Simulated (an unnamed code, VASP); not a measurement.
# TePtSe in two plane-wave programs, part 2 of 3

Aim: how closely do two programs agree when they are given the same cell, functional and k mesh? The cell is taken from a series of runs on this material, whose earlier steps may have relaxed, scaled, displaced or heated it; both programs get it as it stands.

VASP 6.6.1 and the unnamed code.

So far: The starting structure; the unnamed code: zone-centre phonons, PBEsol, pair 1.

## Step 3: VASP: zone-centre phonons, PBEsol, pair 1

Level of this step: PBEsol; plane waves and PAW (Pt, Se, Te) (VASP).

The same cell, functional and mesh now go to VASP, with its own data sets.

Lines of VASP's logs that name or quote its potential files are left out.

Input file INCAR:

```
SYSTEM = TePtSe
PREC = Accurate
ENCUT = 500
EDIFF = 1E-08
NELM = 120
ISMEAR = 0
SIGMA = 0.01
LREAL = .FALSE.
ALGO = Normal
GGA = PS
NBANDS = 17
LASPH = .TRUE.
LORBIT = 11
LWAVE = .FALSE.
LCHARG = .FALSE.
ISIF = 2
IBRION = 8
GGA_COMPAT = .FALSE.
EFERMI = MIDGAP
NELMDL = -8
KPAR = 2
```

Input file POSCAR:

```
TePtSe
1.0
    3.8021791142      0.0000000000      0.0000000000
   -1.9010895571      3.2927837027      0.0000000000
    0.0000000000      0.0000000000     30.0000000000
Pt Se Te
1 1 1
Direct
    0.0000000000      0.0000000000      0.3336773207
    0.3333333333      0.6666666667      0.3767484052
    0.6666666667      0.3333333333      0.2862409406
```

Input file KPOINTS:

```
Automatic mesh
0
Gamma
9 9 1
0 0 0
```

Potentials, in the order of the species: Pt, Se and Te (PBE family, release 64).

Command:

```bash
> mpirun -np 2 vasp_std
```

Numbers of over 12 decimals in the logs are rounded to 6 here.

The program printed:

```text
[banner, memory and clock lines left out]
running    2 mpi-ranks, on    1 nodes
 distrk:  each k-point on    1 cores,    2 groups
 distr:  one band on    1 cores,    1 groups

 POSCAR found type information on POSCAR PtSeTe
 POSCAR found :  3 types and       3 ions
|                                                                             |
|               ----> ADVICE to this user running VASP <----                  |
|                                                                             |
|     You enforced a specific xc type in the INCAR file but a different       |
|     [... a line on the potential file left out ...]
|     I HOPE YOU KNOW WHAT YOU ARE DOING!                                     |
|                                                                             |

 LDA part: xc-table for (Slater+PW92), standard interpolation
 POSCAR, INCAR and KPOINTS ok, starting setup
 FFT: planning ... GRIDC
 FFT: planning ... GRID_SOFT
 FFT: planning ... GRID
 WAVECAR not read
 entering main loop
       N       E                     dE             d eps       ncg     rms          rms(c)
DAV:   1     0.171203477439E+03    0.17120E+03   -0.65670E+03   408   0.875E+02
DAV:   2     0.297122920406E+01   -0.16823E+03   -0.16146E+03   695   0.151E+02
DAV:   3    -0.157052972535E+02   -0.18677E+02   -0.18368E+02   499   0.653E+01
DAV:   4    -0.160810356394E+02   -0.37574E+00   -0.37467E+00   572   0.105E+01
DAV:   5    -0.160884109402E+02   -0.73753E-02   -0.73747E-02   622   0.142E+00
DAV:   6    -0.160884536388E+02   -0.42699E-04   -0.42698E-04   559   0.104E-01
DAV:   7    -0.160884552773E+02   -0.16385E-05   -0.16385E-05   622   0.169E-02
DAV:   8    -0.160884552913E+02   -0.13985E-07   -0.13979E-07   582   0.151E-03    0.129E+01
DAV:   9    -0.154707726140E+02    0.61768E+00   -0.40305E+00   526   0.180E+01    0.777E+00
DAV:  10    -0.153590060907E+02    0.11177E+00   -0.12761E+00   503   0.103E+01    0.300E+00
DAV:  11    -0.152931479205E+02    0.65858E-01   -0.13536E-01   536   0.356E+00    0.705E-01
DAV:  12    -0.152897603544E+02    0.33876E-02   -0.34918E-02   564   0.143E+00    0.242E-01
DAV:  13    -0.152897837936E+02   -0.23439E-04   -0.17596E-03   554   0.303E-01    0.202E-01
DAV:  14    -0.152899264503E+02   -0.14266E-03   -0.41609E-04   535   0.132E-01    0.938E-02
[...]
DAV:  25    -0.152899548820E+02   -0.11286E-05   -0.91191E-09   484   0.311E-04    0.157E-04
DAV:  26    -0.152899563783E+02   -0.14962E-05   -0.33465E-08   442   0.412E-04    0.826E-05
DAV:  27    -0.152899567932E+02   -0.41497E-06   -0.35784E-09   467   0.226E-04    0.726E-05
DAV:  28    -0.152899571386E+02   -0.34536E-06   -0.31418E-09   442   0.122E-04    0.345E-05
DAV:  29    -0.152899573035E+02   -0.16488E-06   -0.99574E-10   382   0.860E-05    0.298E-05
DAV:  30    -0.152899573672E+02   -0.63714E-07   -0.83682E-12   423   0.573E-05    0.171E-05
DAV:  31    -0.152899573856E+02   -0.18447E-07    0.43617E-10   414   0.262E-05    0.702E-06
DAV:  32    -0.152899573932E+02   -0.75352E-08    0.46583E-10   403   0.207E-05
   1 F= -.15289957E+02 E0= -.15289957E+02  d E =0.000000E+00
 Linear response reoptimize wavefunctions to high precision
DAV:   1    -0.152899573953E+02   -0.21782E-08    0.51489E-10   431   0.868E-06
DAV:   2    -0.152899573954E+02   -0.57298E-10    0.51980E-10   422   0.196E-06
 Linear response DOF=           6
 Linear response progress:
  Degree of freedom:   1/  6
       N       E                     dE             d eps       ncg     rms          rms(c)
RMM:   1    -0.254006971698E+00   -0.25401E+00   -0.24803E-01  2567   0.332E+00
RMM:   2    -0.248448185903E+00    0.55588E-02   -0.73641E-03  2132   0.509E-01    0.203E-01
RMM:   3    -0.248273422381E+00    0.17476E-03   -0.44177E-04  2119   0.129E-01    0.121E-01
RMM:   4    -0.248766391536E+00   -0.49297E-03   -0.71528E-04  2230   0.147E-01    0.216E-02
RMM:   5    -0.248726006493E+00    0.40385E-04   -0.49611E-05  2256   0.432E-02    0.931E-03
RMM:   6    -0.248723484231E+00    0.25223E-05   -0.61756E-06  2331   0.139E-02    0.197E-03
RMM:   7    -0.248709389187E+00    0.14095E-04   -0.12885E-06  2422   0.591E-03    0.132E-03
RMM:   8    -0.248697888208E+00    0.11501E-04   -0.10143E-06  2365   0.269E-03    0.310E-04
RMM:   9    -0.248698190615E+00   -0.30241E-06   -0.76279E-07  2512   0.659E-04    0.152E-04
RMM:  10    -0.248698976822E+00   -0.78621E-06   -0.34837E-08  2502   0.289E-04    0.267E-05
RMM:  11    -0.248699245462E+00   -0.26864E-06   -0.53971E-08  2552   0.101E-04    0.109E-05
RMM:  12    -0.248699277095E+00   -0.31633E-07    0.47272E-09  2517   0.456E-05    0.511E-06
RMM:  13    -0.248699283895E+00   -0.67998E-08   -0.60825E-09  2601   0.328E-05    0.240E-06
 first order change of Fermi-energy  -0.46959E-01
 force on displaced ion       1 direction 1 : -14.991  -0.000   0.000
 Linear response progress:
  Degree of freedom:   2/  6
       N       E                     dE             d eps       ncg     rms          rms(c)
RMM:   1    -0.290172939737E+00   -0.29017E+00   -0.25371E-01   774   0.332E+00
RMM:   2    -0.284162301992E+00    0.60106E-02   -0.75104E-03   646   0.534E-01    0.216E-01
RMM:   3    -0.283962544022E+00    0.19976E-03   -0.63181E-04   660   0.149E-01    0.124E-01
RMM:   4    -0.284364132770E+00   -0.40159E-03   -0.61359E-04   715   0.136E-01    0.359E-02
[...]
first order change of Fermi-energy  -0.60873E+00
 force on displaced ion       1 direction 3 :  -0.000   0.000 -15.443
 Linear response progress:
  Degree of freedom:   3/  6
       N       E                     dE             d eps       ncg     rms          rms(c)
RMM:   1    -0.766426942022E-01   -0.76643E-01    0.65486E-02  3332   0.148E+00
RMM:   2    -0.758879103874E-01    0.75478E-03   -0.26029E-03  2210   0.257E-01    0.106E-01
RMM:   3    -0.758692402822E-01    0.18670E-04   -0.11978E-04  2307   0.557E-02    0.598E-02
RMM:   4    -0.758897654500E-01   -0.20525E-04   -0.31568E-05  2345   0.335E-02    0.621E-03
RMM:   5    -0.758834153450E-01    0.63501E-05   -0.61920E-07  2473   0.615E-03    0.223E-03
RMM:   6    -0.758777774047E-01    0.56379E-05   -0.59844E-08  2498   0.229E-03    0.413E-04
RMM:   7    -0.758782652565E-01   -0.48785E-06   -0.37511E-08  2521   0.649E-04    0.142E-04
RMM:   8    -0.758784551402E-01   -0.18988E-06   -0.23865E-08  2542   0.230E-04    0.617E-05
RMM:   9    -0.758784470787E-01    0.80615E-08   -0.98234E-09  2521   0.100E-04    0.308E-05
 first order change of Fermi-energy   0.40572E+00
 force on displaced ion       2 direction 1 :  -7.256  -0.001   0.001
 Linear response progress:
  Degree of freedom:   4/  6
       N       E                     dE             d eps       ncg     rms          rms(c)
RMM:   1    -0.113208322541E+00   -0.11321E+00    0.60235E-02   921   0.140E+00
RMM:   2    -0.112432497725E+00    0.77582E-03   -0.22630E-03   662   0.246E-01    0.170E-01
RMM:   3    -0.112250901490E+00    0.18160E-03   -0.15279E-04   721   0.575E-02    0.107E-01
RMM:   4    -0.112171496286E+00    0.79405E-04   -0.11402E-04   726   0.521E-02    0.215E-02
RMM:   5    -0.112164237318E+00    0.72590E-05   -0.21322E-05   730   0.208E-02    0.909E-03
RMM:   6    -0.112181554592E+00   -0.17317E-04   -0.15951E-06   718   0.606E-03    0.346E-03
RMM:   7    -0.112187673743E+00   -0.61192E-05   -0.24874E-07   735   0.216E-03    0.103E-03
RMM:   8    -0.112187095299E+00    0.57844E-06   -0.49706E-08   727   0.116E-03    0.590E-04
RMM:   9    -0.112189567128E+00   -0.24718E-05   -0.31827E-08   731   0.648E-04    0.231E-04
RMM:  10    -0.112191361218E+00   -0.17941E-05    0.58644E-09   732   0.305E-04    0.151E-04
RMM:  11    -0.112194419622E+00   -0.30584E-05    0.47446E-09   738   0.449E-04    0.990E-05
RMM:  12    -0.112195408338E+00   -0.98872E-06    0.20773E-07   774   0.294E-04    0.501E-05
RMM:  13    -0.112196052430E+00   -0.64409E-06   -0.43562E-07   761   0.165E-04    0.275E-05
RMM:  14    -0.112196150700E+00   -0.98269E-07   -0.24907E-07   790   0.150E-04    0.176E-05
RMM:  15    -0.112196143762E+00    0.69379E-08    0.14869E-07   788   0.791E-05    0.879E-06
RMM:  16    -0.112196166987E+00   -0.23225E-07   -0.45708E-08   789   0.593E-05    0.392E-06
RMM:  17    -0.112196186888E+00   -0.19901E-07    0.96412E-08   754   0.425E-05    0.389E-06
RMM:  18    -0.112196198941E+00   -0.12053E-07    0.11232E-08   732   0.346E-05    0.120E-06
RMM:  19    -0.112196199699E+00   -0.75776E-09    0.84791E-09   709   0.280E-05    0.884E-07
 first order change of Fermi-energy   0.39966E+00
 force on displaced ion       2 direction 3 :  -0.000   0.000  -9.442
 Linear response progress:
  Degree of freedom:   5/  6
       N       E                     dE             d eps       ncg     rms          rms(c)
RMM:   1    -0.406605299762E-01   -0.40661E-01    0.31240E-02  3440   0.105E+00
RMM:   2    -0.403039449660E-01    0.35659E-03   -0.19493E-03  2326   0.218E-01    0.899E-02
RMM:   3    -0.402564535621E-01    0.47491E-04   -0.93480E-05  2238   0.541E-02    0.573E-02
RMM:   4    -0.402119657660E-01    0.44488E-04   -0.28043E-05  2352   0.296E-02    0.768E-03
RMM:   5    -0.402030488180E-01    0.89169E-05   -0.17755E-06  2475   0.635E-03    0.373E-03
RMM:   6    -0.401964998334E-01    0.65490E-05   -0.31100E-07  2483   0.265E-03    0.123E-03
RMM:   7    -0.401960041124E-01    0.49572E-06    0.17956E-08  2532   0.689E-04    0.597E-04
RMM:   8    -0.401958870214E-01    0.11709E-06   -0.11118E-07  2534   0.256E-04    0.209E-04
RMM:   9    -0.401958668028E-01    0.20219E-07   -0.30155E-08  2547   0.943E-05    0.858E-05
RMM:  10    -0.401958754536E-01   -0.86508E-08   -0.37749E-08  2479   0.601E-05    0.139E-05
 first order change of Fermi-energy  -0.35860E+00
 force on displaced ion       3 direction 1 :  -8.821  -0.000  -0.000
 Linear response progress:
  Degree of freedom:   6/  6
       N       E                     dE             d eps       ncg     rms          rms(c)
RMM:   1    -0.791675835988E-01   -0.79168E-01    0.29260E-02   944   0.104E+00
RMM:   2    -0.781584940499E-01    0.10091E-02   -0.14865E-03   678   0.213E-01    0.151E-01
RMM:   3    -0.779632431610E-01    0.19525E-03   -0.14247E-04   706   0.610E-02    0.101E-01
RMM:   4    -0.778663063160E-01    0.96937E-04   -0.13577E-04   740   0.530E-02    0.284E-02
RMM:   5    -0.778471823656E-01    0.19124E-04   -0.30163E-05   727   0.233E-02    0.127E-02
RMM:   6    -0.778618843357E-01   -0.14702E-04   -0.30573E-06   730   0.921E-03    0.599E-03
RMM:   7    -0.778661179094E-01   -0.42336E-05   -0.32017E-07   736   0.289E-03    0.171E-03
RMM:   8    -0.778674285818E-01   -0.13107E-05   -0.16682E-07   739   0.170E-03    0.125E-03
RMM:   9    -0.778691583675E-01   -0.17298E-05   -0.48528E-08   740   0.949E-04    0.743E-04
RMM:  10    -0.778707429071E-01   -0.15845E-05   -0.90636E-08   725   0.317E-04    0.558E-04
RMM:  11    -0.778757441369E-01   -0.50012E-05   -0.28499E-07   756   0.789E-04    0.213E-04
RMM:  12    -0.778771893237E-01   -0.14452E-05   -0.38235E-07   770   0.327E-04    0.184E-04
RMM:  13    -0.778783949447E-01   -0.12056E-05    0.39524E-08   772   0.320E-04    0.716E-05
RMM:  14    -0.778784368037E-01   -0.41859E-07   -0.52065E-07   786   0.124E-04    0.329E-05
RMM:  15    -0.778785251971E-01   -0.88393E-07   -0.44249E-07   806   0.155E-04    0.226E-05
RMM:  16    -0.778785418659E-01   -0.16669E-07   -0.49560E-07   798   0.751E-05    0.289E-05
RMM:  17    -0.778785958638E-01   -0.53998E-07    0.52123E-09   812   0.675E-05    0.558E-06
RMM:  18    -0.778786123663E-01   -0.16502E-07   -0.49523E-08   786   0.432E-05    0.494E-06
RMM:  19    -0.778786238779E-01   -0.11512E-07    0.18171E-08   748   0.336E-05    0.420E-06
RMM:  20    -0.778786315389E-01   -0.76610E-08    0.33804E-08   745   0.300E-05    0.217E-06
 first order change of Fermi-energy   0.20887E+00
 force on displaced ion       3 direction 3 :  -0.000   0.000 -10.084
 Linear response finished
```

Hardware: 2 MPI ranks of AMD EPYC 7R43 (Zen 3), shared host.

Parts of OUTCAR (step 3):

```text
ion  position               nearest neighbor table
   1  0.000  0.000  0.334-   2 2.55   2 2.55   2 2.55   3 2.62   3 2.62   3 2.62
   2  0.333  0.667  0.377-   1 2.55   1 2.55   1 2.55
   3  0.667  0.333  0.286-   1 2.62   1 2.62   1 2.62

  LATTYP: Found a hexagonal cell.
 ALAT       =     3.8021791142
 C/A-ratio  =     7.8902121912

 Subroutine GETGRP returns: Found  6 space group operations
 (whereof  6 operations were pure point group operations)

The static configuration has the point symmetry C_3v.

 Found     12 irreducible k-points:

   k-points           NKPTS =     12   k-points in BZ     NKDIM =     12   number of bands    NBANDS=     17

   dimension x,y,z NGX =    28 NGY =   28 NGZ =  224
   dimension x,y,z NGXF=    56 NGYF=   56 NGZF=  448

   ENCUT  =  500.0 eV  36.75 Ry    6.06 a.u.   6.93  6.93 54.70*2*pi/ulx,y,z

   NELECT =      22.0000    total number of electrons

 k-points in reciprocal lattice and weights: Automatic mesh
   0.00000000  0.00000000  0.00000000       0.012
   0.11111111 -0.00000000  0.00000000       0.074
   0.22222222 -0.00000000  0.00000000       0.074
   0.33333333 -0.00000000  0.00000000       0.074
   0.44444444 -0.00000000  0.00000000       0.074
   0.11111111  0.11111111  0.00000000       0.074
   0.22222222  0.11111111  0.00000000       0.148
   0.33333333  0.11111111  0.00000000       0.148
   0.44444444  0.11111111  0.00000000       0.074
   0.22222222  0.22222222  0.00000000       0.074
   0.33333333  0.22222222  0.00000000       0.148
   0.33333333  0.33333333  0.00000000       0.025

 average (electrostatic) potential at core
       1 -77.1877       2 -61.0715       3 -97.2933

  Total        0.6843136      0.6843136     -0.0104564     -0.0000000      0.0000000      0.0000000
  in kB        2.9190984      2.9190984     -0.0446042     -0.0000000      0.0000000      0.0000000
  external PRESSURE =       1.9311975 kB  Pullay stress =       0.0000000 kB

  energy-cutoff  :      500.00
  volume of cell :      375.59
      direct lattice vectors                 reciprocal lattice vectors
     3.802179114  0.000000000  0.000000000     0.263007073  0.151847204  0.000000000
    -1.901089557  3.292783703  0.000000000     0.000000000  0.303694409  0.000000000
     0.000000000  0.000000000 30.000000000     0.000000000  0.000000000  0.033333333

 POSITION                                       TOTAL-FORCE (eV/Angst)
 -----------------------------------------------------------------------------------
      0.00000      0.00000     10.01032        -0.000000      0.000000     -0.007633
     -0.00000      2.19519     11.30245         0.000000      0.000000      0.005617
      1.90109      1.09759      8.58723        -0.000000     -0.000000      0.002017
 -----------------------------------------------------------------------------------
    total drift:                                0.000000     -0.000000     -0.000200

 Eigenvectors and eigenvalues of the dynamical matrix
 ----------------------------------------------------

   1 f  =    6.351331 THz    39.906592 2PiTHz  211.857609 cm-1    26.266984 meV
             X         Y         Z           dx          dy          dz
      0.000000  0.000000 10.010320     0.000000   -0.000000   -0.636417
     -0.000000  2.195189 11.302452    -0.000000    0.000000    0.744615
      1.901090  1.097595  8.587228    -0.000000    0.000000    0.201300

   2 f  =    6.105053 THz    38.359178 2PiTHz  203.642639 cm-1    25.248458 meV
             X         Y         Z           dx          dy          dz
      0.000000  0.000000 10.010320    -0.000001    0.700486   -0.000000
     -0.000000  2.195189 11.302452     0.000000   -0.589106    0.000000
      1.901090  1.097595  8.587228     0.000000   -0.402830    0.000000

   3 f  =    6.105053 THz    38.359178 2PiTHz  203.642639 cm-1    25.248458 meV
             X         Y         Z           dx          dy          dz
      0.000000  0.000000 10.010320     0.700486    0.000001    0.000000
     -0.000000  2.195189 11.302452    -0.589106   -0.000000   -0.000000
      1.901090  1.097595  8.587228    -0.402830   -0.000000   -0.000000

   4 f  =    5.248767 THz    32.978974 2PiTHz  175.080012 cm-1    21.707145 meV
             X         Y         Z           dx          dy          dz
      0.000000  0.000000 10.010320    -0.000000   -0.000000    0.330475
     -0.000000  2.195189 11.302452     0.000000    0.000000    0.499025
      1.901090  1.097595  8.587228    -0.000000   -0.000000   -0.801099

   5 f  =    4.567504 THz    28.698472 2PiTHz  152.355522 cm-1    18.889669 meV
             X         Y         Z           dx          dy          dz
      0.000000  0.000000 10.010320     0.000001    0.153563    0.000000
     -0.000000  2.195189 11.302452     0.000004    0.675651    0.000000
      1.901090  1.097595  8.587228    -0.000004   -0.721051    0.000000

   6 f  =    4.567504 THz    28.698472 2PiTHz  152.355522 cm-1    18.889669 meV
             X         Y         Z           dx          dy          dz
      0.000000  0.000000 10.010320    -0.153563    0.000001   -0.000000
     -0.000000  2.195189 11.302452    -0.675651    0.000004    0.000000
      1.901090  1.097595  8.587228     0.721051   -0.000004   -0.000000

   7 f/i=    0.000553 THz     0.003475 2PiTHz    0.018450 cm-1     0.002287 meV
             X         Y         Z           dx          dy          dz
      0.000000  0.000000 10.010320    -0.000000   -0.000000    0.696965
     -0.000000  2.195189 11.302452    -0.000000   -0.000000    0.443309
      1.901090  1.097595  8.587228    -0.000000   -0.000000    0.563665

   8 f/i=    0.000925 THz     0.005810 2PiTHz    0.030843 cm-1     0.003824 meV
             X         Y         Z           dx          dy          dz
      0.000000  0.000000 10.010320    -0.061526   -0.694227   -0.000000
     -0.000000  2.195189 11.302452    -0.039128   -0.441496   -0.000000
      1.901090  1.097595  8.587228    -0.049767   -0.561548   -0.000000

   9 f/i=    0.000925 THz     0.005810 2PiTHz    0.030843 cm-1     0.003824 meV
             X         Y         Z           dx          dy          dz
      0.000000  0.000000 10.010320    -0.694227    0.061526   -0.000000
     -0.000000  2.195189 11.302452    -0.441496    0.039128   -0.000000
      1.901090  1.097595  8.587228    -0.561548    0.049767   -0.000000

 ELASTIC MODULI CONTR FROM IONIC RELAXATION (kBar)
 Direction    XX          YY          ZZ          XY          YZ          ZX
 --------------------------------------------------------------------------------
 XX        -167.4493    -84.3938   -152.7093      0.0000     75.7096     -0.0000
 YY         -84.3938   -167.4493   -152.7093     -0.0000    -75.7096      0.0000
 ZZ        -152.7093   -152.7093   -186.1477      0.0000      0.0000     -0.0000
 XY           0.0000     -0.0000      0.0000    -41.5278     -0.0000     71.0463
 YZ          75.7096    -75.7096      0.0000     -0.0000   -139.0037      0.0000
 ZX          -0.0000      0.0000     -0.0000     71.0463      0.0000   -122.3833
 --------------------------------------------------------------------------------
```

## Step 4: Comparison

Known differences besides the potentials themselves: fixed occupations in the unnamed code, narrow Gaussian smearing in VASP; the unnamed code cuts the interaction across the vacuum, VASP repeats the sheet without a dipole correction; the data sets hold 50 valence electrons in the unnamed code (on its PAW soft_1 files) and 22 in VASP; the cutoff is 420 eV in the unnamed code and 500 eV in VASP; the unnamed code makes its cores anew for this functional, VASP keeps those of its PBE data sets. Total energies have different zeros and are not compared.

Both answers:

```
                  quantity  unnamed  VASP  difference
optical mode 1 to 2 (cm⁻¹)   152.2  152.4     -0.08 %
     optical mode 3 (cm⁻¹)   174.6  175.1     -0.29 %
optical mode 4 to 5 (cm⁻¹)   203.1  203.6     -0.25 %
     optical mode 6 (cm⁻¹)   211.4  211.9     -0.23 %
```

Modes are paired by rising frequency, not by their patterns, so a pair may set unlike modes beside each other; they are those without the splitting of longitudinal modes. Where the cell holds vacuum, a pressure given here is an average over it and none of the material.

(Part 2 of 3 ends here.)

[Lines on the potential files, build, host, timing and source positions are cut from VASP's logs without a mark.]

[Logs are printed without paths, hosts, clocks, repeated set-up lines and the standing remarks that a program may print on its own settings, such as how far it seeks lower states.]

[Hosts, paths, dates, database ids (printed as entryN), source tags and the programs' standing remarks are cut or masked in the printed files.]

[VASP runs that did not converge can be left out without a line of their own.]
